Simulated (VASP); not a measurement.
# GaF (F-43m) in VASP: settings compared, part 3 of 3

VASP 6.6.1. Earlier steps stand in the parts before.

## Step 5: Relaxation of the atoms, RPBE

File INCAR:

```
SYSTEM = GaF
PREC = Accurate
ENCUT = 520
EDIFF = 1E-6
ISMEAR = 0
SIGMA = 0.05
LREAL = .FALSE.
LASPH = .TRUE.
NELM = 60
ALGO = Normal
ISIF = 2
LWAVE = .FALSE.
LCHARG = .FALSE.
GGA = RP
IBRION = 2
NSW = 40
EDIFFG = -0.01
```

File KPOINTS:

```
regular mesh
0
G
  9 9 9
  0 0 0
```

File POSCAR:

```
GaF
1.0
    0.0000000000      2.5769602800      2.5769602800
    2.5769602800      0.0000000000      2.5769602800
    2.5769602800      2.5769602800      0.0000000000
Ga F
1 1
Direct
    0.2500000000      0.2500000000      0.2500000000
    0.0000000000      0.0000000000      0.0000000000
```

Potentials or basis: VASP PAW PBE potentials, release 64 (Ga_d, F).

On the command line:

```console
$ cat potpaw_PBE.64/Ga_d/POTCAR potpaw_PBE.64/F/POTCAR > POTCAR
$ mpirun -np 1 vasp_std > vasp.out
```

OUTCAR:

```text
SYSTEM = GaF
   PREC = Accurate
   ENCUT = 520
   EDIFF = 1E-6
   ISMEAR = 0
   LREAL = .FALSE.
   LASPH = .TRUE.
   NELM = 60
   ISIF = 2
   GGA = RP
   IBRION = 2
   NSW = 40
   EDIFFG = -0.01

 ion  position               nearest neighbor table
   1  0.250  0.250  0.250-   2 2.23   2 2.23   2 2.23   2 2.23
   2  0.000  0.000  0.000-   1 2.23   1 2.23   1 2.23   1 2.23

  LATTYP: Found a face centered cubic cell.
 ALAT       =     5.1539205600

[... 589 lines left out ...]
      8      -2.9452      2.00000
      9      -2.9452      2.00000
     10       2.9308      2.00000
     11       4.4923      0.00000
     12       9.5846      0.00000
     13       9.5846      0.00000
     14      10.1788      0.00000

 [... further k-points ...]
[... 5 lines left out ...]
  --------------------------------------------------------------------------------------
  -------------------------------------------------------------------------------------
  Total        3.7172143      3.7172143      3.7172143      0.0000000     -0.0000000     -0.0000000
  in kB      174.0103214    174.0103214    174.0103214      0.0000000     -0.0000000     -0.0000000
  external PRESSURE =     174.0103214 kB  Pullay stress =       0.0000000 kB

 VOLUME and BASIS-vectors are now :
 -----------------------------------------------------------------------------
  energy-cutoff  :      520.00
  volume of cell :       34.23
      direct lattice vectors                 reciprocal lattice vectors
     0.000000000  2.576960280  2.576960280    -0.194027050  0.194027050  0.194027050
     2.576960280  0.000000000  2.576960280     0.194027050 -0.194027050  0.194027050
     2.576960280  2.576960280  0.000000000     0.194027050  0.194027050 -0.194027050

 POSITION                                       TOTAL-FORCE (eV/Angst)
 -----------------------------------------------------------------------------------
      1.28848      1.28848      1.28848        -0.000000     -0.000000      0.000000
      0.00000      0.00000      0.00000         0.000000      0.000000     -0.000000
 -----------------------------------------------------------------------------------
    total drift:                                0.000000      0.000000      0.000001

  FREE ENERGIE OF THE ION-ELECTRON SYSTEM (eV)
  ---------------------------------------------------
  free  energy   TOTEN  =        -6.4594057074 eV

  energy  without entropy=       -6.4594057074  energy(sigma->0) =       -6.45940571

 reached required accuracy - stopping structural energy minimisation
```

OSZICAR:

```text
N       E                     dE             d eps       ncg     rms          rms(c)
DAV:   1     0.124893548869E+03    0.12489E+03   -0.10130E+04   986   0.227E+03
DAV:   2     0.237153333528E+01   -0.12252E+03   -0.11713E+03  1156   0.391E+02
DAV:   3    -0.721913764586E+01   -0.95907E+01   -0.95652E+01  1082   0.966E+01
DAV:   4    -0.734339465897E+01   -0.12426E+00   -0.12424E+00  1144   0.127E+01
DAV:   5    -0.734507995028E+01   -0.16853E-02   -0.16853E-02  1114   0.135E+00    0.559E+00
DAV:   6    -0.647521495668E+01    0.86986E+00   -0.40827E+00  1458   0.216E+01    0.182E+00
DAV:   7    -0.646288739704E+01    0.12328E-01   -0.17429E-01  1010   0.431E+00    0.886E-01
DAV:   8    -0.645990542897E+01    0.29820E-02   -0.45634E-02  1028   0.256E+00    0.324E-01
DAV:   9    -0.645887456428E+01    0.10309E-02   -0.79965E-03  1058   0.103E+00    0.105E-01
DAV:  10    -0.645936326344E+01   -0.48870E-03   -0.12800E-03  1030   0.322E-01    0.181E-02
DAV:  11    -0.645940194787E+01   -0.38684E-04   -0.15684E-04  1088   0.129E-01    0.701E-03
DAV:  12    -0.645940554799E+01   -0.36001E-05   -0.11819E-05  1022   0.374E-02    0.501E-03
DAV:  13    -0.645940570741E+01   -0.15941E-06   -0.27702E-06  1086   0.154E-02
   1 F= -.64594057E+01 E0= -.64594057E+01  d E =-.645941E+01
```

It took 15 s on 1 thread of Intel Xeon Platinum 8375C at 2.90GHz (Ice Lake), shared host; peak memory 0.16 GiB.

What came out:

| Property | Result |
| --- | --- |
| Free energy | -6.4594 eV |
| Pressure after relaxing | 17.4 GPa |
| Band gap on the k mesh | 1.03 eV, direct |

Final structure:
```
Ga F
1.0
     0.00000    2.57696    2.57696
     2.57696    0.00000    2.57696
     2.57696    2.57696    0.00000
Ga F
1 1
Direct
  0.25000 0.25000 0.25000
  0.00000 0.00000 0.00000
```

Caveat: the relaxation stopped at its first step, so nothing moved; the PAW data sets were made with another functional, which shifts forces and pressure a little; an odd mesh through Γ misses points on the zone boundary, where band edges often lie. RPBE gaps usually lie below the measured ones, often by a third to a half.

## Step 6: The reference run

An earlier run on the cell as given: functional PBE; potentials or basis VASP PAW PBE potentials, release 64 (Ga_d, F); cutoff 520 eV; k mesh 9 × 9 × 9; occupations fermi-dirac, width 0.05 eV; no spin polarisation.

- Pressure: 14.5 GPa
- Band gap on the k mesh: 1.01 eV, direct

## Step 7: Overview

```tsv
task	level	cell	k mesh	cutoff (eV)	smearing	grid for exact exchange (PRECFOCK)	exchange at q = 0	mesh quality	gap on the mesh (eV)	pressure (GPa)	relaxed volume (Å³/atom)
relaxation of cell and atoms	vdW-DF2	relaxed	9 × 9 × 9	600	fermi-dirac 0.05 eV	-	-	not flagged	2.66	0.0	23.81
relaxation of cell and atoms	PBE0	relaxed	5 × 5 × 5	600	fermi-dirac 0.05 eV	Fast	truncated	coarse	4.22	0.0	22.73
relaxation of cell and atoms	PBE	relaxed	9 × 9 × 9	600	gaussian 0.05 eV	-	-	not flagged	2.39	-0.1	22.89
relaxation of the atoms	RPBE	atoms relaxed	9 × 9 × 9	520	gaussian 0.05 eV	-	-	not flagged	1.03	17.4	-
single point	PBE	as given	9 × 9 × 9	520	fermi-dirac 0.05 eV	-	-	not flagged	1.01	14.5	-
```

Alike in all rows: potentials or basis VASP PAW PBE potentials, release 64 (Ga_d, F); no spin polarisation.

Caveats: some runs use coarse meshes; an odd mesh through Γ misses points on the zone boundary, where band edges often lie; the volume moved by over 15 % at a fixed basis, so the end points are rough (some runs); the PAW data sets were made with another functional, which shifts forces and pressure a little (some runs); the relaxation stopped at its first step, so nothing moved (some runs).

Absolute energies hang on the potentials; compare differences alone.
